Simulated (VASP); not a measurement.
OSZICAR of a VASP run on HfC (rock salt):

### OSZICAR
```
       N       E                     dE             d eps       ncg     rms          rms(c)
DAV:   1     0.281084184186E+02    0.28108E+02   -0.85309E+03  3586   0.137E+03
DAV:   2    -0.221899264186E+02   -0.50298E+02   -0.47586E+02  4624   0.232E+02
DAV:   3    -0.242032928298E+02   -0.20134E+01   -0.19729E+01  4639   0.346E+01
DAV:   4    -0.242224384093E+02   -0.19146E-01   -0.19132E-01  4347   0.352E+00
DAV:   5    -0.242226602999E+02   -0.22189E-03   -0.22175E-03  4634   0.316E-01    0.574E+01
DAV:   6    -0.211166912154E+02    0.31060E+01   -0.20266E+01  4015   0.233E+01    0.410E+01
DAV:   7    -0.210507549195E+02    0.65936E-01   -0.64284E-01  4231   0.621E+00    0.248E+01
DAV:   8    -0.210444964008E+02    0.62585E-02   -0.60347E-02  4038   0.244E+00    0.589E+00
DAV:   9    -0.210380821962E+02    0.64142E-02   -0.31083E-02  4061   0.106E+00    0.186E+00
DAV:  10    -0.210378685479E+02    0.21365E-03   -0.85444E-04  4312   0.258E-01    0.433E-01
DAV:  11    -0.210378555177E+02    0.13030E-04   -0.23245E-04  4131   0.107E-01    0.615E-02
DAV:  12    -0.210378531368E+02    0.23809E-05   -0.83398E-06  4240   0.260E-02    0.718E-02
DAV:  13    -0.210378523607E+02    0.77606E-06   -0.56249E-07  4279   0.761E-03    0.317E-03
DAV:  14    -0.210378523393E+02    0.21430E-07   -0.74972E-09  2102   0.923E-04
   1 F= -.21037852E+02 E0= -.21037798E+02  d E =-.162541E-03
```

Question: Which electronic solver shows in the log?

Answer: It is blocked Davidson (ALGO = Normal, or the opening steps of other solvers). The INCAR had ALGO = Normal.

Question: Can the final energy be trusted as converged?

Answer: The calculation finished and met its thresholds. It stopped with EDIFF = 1E-7, NELM = 100 (PBE GGA, plane waves, VASP's PBE PAW potentials (set 64)).

The compound is HfC in the rock salt structure. This cell was strained or had an atom moved on purpose.
